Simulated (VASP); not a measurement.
These are r2SCAN+rVV10, VASP's PBE PAW potentials (set 64) (plane waves; VASP) values and carry that method's errors.

The input files of a VASP run:

**POSCAR**
```
AlB2
2.9885140
  0.5000001331  -0.8660254820   0.0000000000
  0.5000001331   0.8660254820   0.0000000000
  0.0000000000   0.0000000000   1.0921634212
Al B
1 2
Cart
  1.0000002663   0.0000000000   1.0921634212
  0.5000001331   0.2886757380   0.5460817106
  0.5000001331  -0.2886757380   0.5460817106
```

KPOINTS:
```
Automatic mesh
0
Gamma
13 13 11
0 0 0
```

File KPOINTS_OPT:
```
k-points along high-symmetry lines
6
Line-mode
Reciprocal
  0.000000   0.000000   0.000000 ! GAMMA
  0.000000   0.500000   0.000000 ! M

  0.000000   0.500000   0.000000 ! M
 -0.333333   0.666667   0.000000 ! K

 -0.333333   0.666667   0.000000 ! K
  0.000000   0.000000   0.000000 ! GAMMA

  0.000000   0.000000   0.000000 ! GAMMA
  0.000000   0.000000   0.500000 ! A

  0.000000   0.000000   0.500000 ! A
  0.000000   0.500000   0.500000 ! L

  0.000000   0.500000   0.500000 ! L
 -0.333333   0.666667   0.500000 ! H

 -0.333333   0.666667   0.500000 ! H
  0.000000   0.000000   0.500000 ! A

  0.000000   0.500000   0.500000 ! L
  0.000000   0.500000   0.000000 ! M

 -0.333333   0.666667   0.500000 ! H
 -0.333333   0.666667   0.000000 ! K
```

### INCAR
```
SYSTEM = AlB2
PREC = Accurate; ENCUT = 520; LREAL = F
LASPH = T
EDIFF = 1E-7; NELM = 100; ALGO = Normal
LMIXTAU = T
ISMEAR = -5
METAGGA = R2SCAN; LUSE_VDW = T; BPARAM = 11.95
CPARAM = 0.0093
ISIF = 2
LWAVE = F; LCHARG = F; LORBIT = 11
NEDOS = 601
LEFG = T
```

POTCAR, in this order: Al B (PBE.64 set). Program: vasp_std.

The resulting files:

OUTCAR:
```
 ion  position               nearest neighbor table
   1  0.000  0.000  0.000-   2 2.37   3 2.37   2 2.37   3 2.37   3 2.37   3 2.37   2 2.37   2 2.37
                             3 2.37   3 2.37   2 2.37   2 2.37
   2  0.333  0.667  0.500-   3 1.73   3 1.73   3 1.73   1 2.37   1 2.37   1 2.37   1 2.37   1 2.37
                             1 2.37
   3  0.667  0.333  0.500-   2 1.73   2 1.73   2 1.73   1 2.37   1 2.37   1 2.37   1 2.37   1 2.37
                             1 2.37
  LATTYP: Found a hexagonal cell.
 ALAT       =     2.9885144014
 C/A-ratio  =     1.0921632745
 Subroutine PRICEL returns:
 Original cell was already a primitive cell.
 Subroutine GETGRP returns: Found 24 space group operations
The static configuration has the point symmetry D_6h.
The dynamic configuration has the point symmetry D_6h.
 Subroutine INISYM returns: Found 24 space group operations
 Subroutine IBZKPT returns following result:
 Found    126 irreducible k-points:

 Following reciprocal coordinates:
            Coordinates               Weight
  0.000000  0.000000  0.000000      1.000000
  0.076923  0.000000  0.000000      6.000000
  0.153846  0.000000  0.000000      6.000000
  0.230769  0.000000  0.000000      6.000000
  0.307692  0.000000  0.000000      6.000000
  0.384615  0.000000  0.000000      6.000000
  0.461538  0.000000  0.000000      6.000000
  0.076923  0.076923  0.000000      6.000000
  0.153846  0.076923  0.000000     12.000000
  0.230769  0.076923  0.000000     12.000000
  0.307692  0.076923  0.000000     12.000000
  0.384615  0.076923  0.000000     12.000000
  0.461538  0.076923  0.000000      6.000000
  0.153846  0.153846  0.000000      6.000000
  0.230769  0.153846  0.000000     12.000000
  0.307692  0.153846  0.000000     12.000000
  0.384615  0.153846  0.000000     12.000000
  0.230769  0.230769  0.000000      6.000000
  0.307692  0.230769  0.000000     12.000000
  0.384615  0.230769  0.000000      6.000000
  0.307692  0.307692  0.000000      6.000000
  0.000000  0.000000  0.090909      2.000000
  0.076923  0.000000  0.090909     12.000000
  0.153846  0.000000  0.090909     12.000000
  0.230769  0.000000  0.090909     12.000000
  0.307692  0.000000  0.090909     12.000000
  0.384615  0.000000  0.090909     12.000000
  0.461538  0.000000  0.090909     12.000000
  0.076923  0.076923  0.090909     12.000000
  0.153846  0.076923  0.090909     24.000000
  0.230769  0.076923  0.090909     24.000000
  0.307692  0.076923  0.090909     24.000000
  0.384615  0.076923  0.090909     24.000000
  0.461538  0.076923  0.090909     12.000000
  0.153846  0.153846  0.090909     12.000000
  0.230769  0.153846  0.090909     24.000000
  0.307692  0.153846  0.090909     24.000000
  0.384615  0.153846  0.090909     24.000000
  0.230769  0.230769  0.090909     12.000000
  0.307692  0.230769  0.090909     24.000000
   k-points           NKPTS =    126   k-points in BZ     NKDIM =    126   number of bands    NBANDS=      8
   number of dos      NEDOS =    601   number of ions     NIONS =      3
   total plane-waves  NPLWV =  13824
   dimension x,y,z NGX =    24 NGY =   24 NGZ =   24
   dimension x,y,z NGXF=    48 NGYF=   48 NGZF=   48
   ions per type =               1   2
   PREC   = accura    normal or accurate (medium, high low for compatibility)
   ISTART =      0    job   : 0-new  1-cont  2-samecut
   ICHARG =      2    charge: 1-file 2-atom 10-const
   ISPIN  =      1    spin polarized calculation?
   LNONCOLLINEAR =      F non collinear calculations
   LSORBIT =      F    spin-orbit coupling
   INIWAV =      1    electr: 0-lowe 1-rand  2-diag
   ENCUT  =  520.0 eV  38.22 Ry    6.18 a.u.   5.56  5.56  6.07*2*pi/ulx,y,z
...
```

File OSZICAR:
```
       N       E                     dE             d eps       ncg     rms          rms(c)
DAV:   1     0.323043760804E+01    0.32304E+01   -0.40811E+03  2080   0.912E+02
DAV:   2    -0.237224067816E+02   -0.26953E+02   -0.26565E+02  2896   0.131E+02
DAV:   3    -0.240314351893E+02   -0.30903E+00   -0.30718E+00  2632   0.172E+01
DAV:   4    -0.240323518043E+02   -0.91661E-03   -0.92020E-03  3256   0.804E-01
DAV:   5    -0.240323533941E+02   -0.15898E-05   -0.15304E-05  2720   0.171E-02    0.619E+00
DAV:   6    -0.215772957021E+02    0.24551E+01   -0.33280E+00  2392   0.131E+01    0.321E+00
DAV:   7    -0.214104392139E+02    0.16686E+00   -0.63090E-01  2808   0.586E+00    0.100E+00
DAV:   8    -0.214010702845E+02    0.93689E-02   -0.21527E-01  2336   0.494E+00    0.559E-01
DAV:   9    -0.214822237206E+02   -0.81153E-01   -0.49687E-02  2256   0.226E+00    0.257E-01
DAV:  10    -0.214850572594E+02   -0.28335E-02   -0.13622E-02  2344   0.133E+00    0.138E-01
DAV:  11    -0.214843344990E+02    0.72276E-03   -0.20557E-03  2328   0.575E-01    0.463E-02
DAV:  12    -0.214840210804E+02    0.31342E-03   -0.47821E-04  2296   0.286E-01    0.108E-02
DAV:  13    -0.214839760625E+02    0.45018E-04   -0.62088E-05  2592   0.105E-01    0.337E-03
DAV:  14    -0.214839872430E+02   -0.11181E-04   -0.54016E-06  2672   0.304E-02    0.198E-03
DAV:  15    -0.214839830638E+02    0.41792E-05   -0.15403E-06  2456   0.165E-02    0.102E-03
DAV:  16    -0.214839850384E+02   -0.19746E-05   -0.41853E-07  2232   0.969E-03    0.372E-04
DAV:  17    -0.214839847275E+02    0.31091E-06   -0.63173E-08  1344   0.360E-03    0.169E-04
DAV:  18    -0.214839843551E+02    0.37237E-06   -0.25321E-08  1192   0.165E-03    0.934E-05
DAV:  19    -0.214839844492E+02   -0.94086E-07   -0.35165E-09  1112   0.707E-04
   1 F= -.21483984E+02 E0= -.21483984E+02  d E =0.000000E+00
       N       E                     dE             ncg
```

**OUTCAR**
```
------------------------ aborting loop because EDIFF is reached ----------------------------------------
  FORCE on cell =-STRESS in cart. coord.  units (eV):
  Direction    XX          YY          ZZ          XY          YZ          ZX
  --------------------------------------------------------------------------------------
  Total        0.1337053      0.1337052     -0.2689787      0.0000000     -0.0000000     -0.0000000
  in kB        8.4854483      8.4854453    -17.0704190      0.0000000     -0.0000000     -0.0000000
  external PRESSURE =      -0.0331751 kB  Pullay stress =       0.0000000 kB
  volume of cell :       25.25
      direct lattice vectors                 reciprocal lattice vectors
     1.494257398 -2.588129277  0.000000000     0.334614371 -0.193189731  0.000000000
     1.494257398  2.588129277  0.000000000     0.334614371  0.193189731  0.000000000
     0.000000000  0.000000000  3.263945675     0.000000000  0.000000000  0.306377648
 POSITION                                       TOTAL-FORCE (eV/Angst)
 -----------------------------------------------------------------------------------
      0.00000      0.00000      0.00000        -0.000000      0.000000      0.000000
      1.49426      0.86271      1.63197         0.000000     -0.000000      0.000000
      1.49426     -0.86271      1.63197        -0.000000      0.000000      0.000000
 -----------------------------------------------------------------------------------
    total drift:                                0.000000     -0.000000      0.000000
  FREE ENERGIE OF THE ION-ELECTRON SYSTEM (eV)
  ---------------------------------------------------
  free  energy   TOTEN  =       -21.4839844492 eV

  energy  without entropy=      -21.4839844492  energy(sigma->0) =      -21.48398445

 total charge

# of ion       s       p       d       tot
------------------------------------------
    1        0.344   0.362   0.000   0.706
    2        0.690   1.358   0.000   2.048
    3        0.690   1.358   0.000   2.048
--------------------------------------------------
tot          1.723   3.079   0.000   4.802

 Electric field gradients after diagonalization (V/A^2)
 (convention: |V_zz| > |V_xx| > |V_yy|)
----------------------------------------------------------------------
 ion       V_xx      V_yy      V_zz     asymmetry (V_yy - V_xx)/ V_zz
----------------------------------------------------------------------
   1      -0.588    -0.588     1.176       0.000
   2      -5.812    -5.812    11.624       0.000
   3      -5.812    -5.812    11.624       0.000
```
(Selected blocks of OUTCAR.)

### OUTCAR
```
 val. band max:       10.3091113746   @ k =   0.3846   0.0000   0.1818

 cond. band min:      10.3034227785   @ k =   0.4615   0.0769   0.0909


 Fermi energy:        10.4492711894

 k-point     1 :       0.0000    0.0000    0.0000
  band No.  band energies     occupation
      1      -6.6202      2.00000
      2       4.6842      2.00000
      3       8.6233      2.00000
      4       8.6233      2.00000
      5       9.5993      2.25909
      6      13.9026      0.00000
      7      13.9026      0.00000
      8      17.7183      0.00000

 k-point     2 :       0.0769    0.0000    0.0000
  band No.  band energies     occupation
      1      -6.5016      2.00000
      2       4.8051      2.00000
      3       7.9286      2.00000
      4       8.2588      2.00000
      5       9.6943      2.17973
      6      13.8744      0.00000
      7      14.5010      0.00000
      8      17.9293      0.00000

 k-point     3 :       0.1538    0.0000    0.0000
  band No.  band energies     occupation
      1      -6.1467      2.00000
      2       5.1665      2.00000
      3       6.3232      2.00000
      4       7.4883      2.00000
      5       9.9958      1.68455
      6      13.6184      0.00000
      7      15.9610      0.00000
      8      18.3464      0.00000

 k-point     4 :       0.2308    0.0000    0.0000
  band No.  band energies     occupation
      1      -5.5579      2.00000
      2       4.4223      2.00000
      3       5.7628      2.00000
      4       6.6960      2.00000
      5      10.4838      0.18741
      6      13.2136      0.00000
      7      16.8438      0.00000
      8      17.8471      0.00000

 k-point     5 :       0.3077    0.0000    0.0000
  band No.  band energies     occupation
      1      -4.7395      2.00000
      2       2.5084      2.00000
      3       6.0427      2.00000
      4       6.5792      2.00000
      5      11.0917      0.00000
      6      12.8939      0.00000
      7      14.8730      0.00000
...
```

For a metal the tetrahedron method with Blöchl corrections gives inexact stress and forces.

The compound is AlB2 in the AlB2 type structure. It was relaxed first. The electron count is odd and the run is not spin-polarised, which forces a metal.
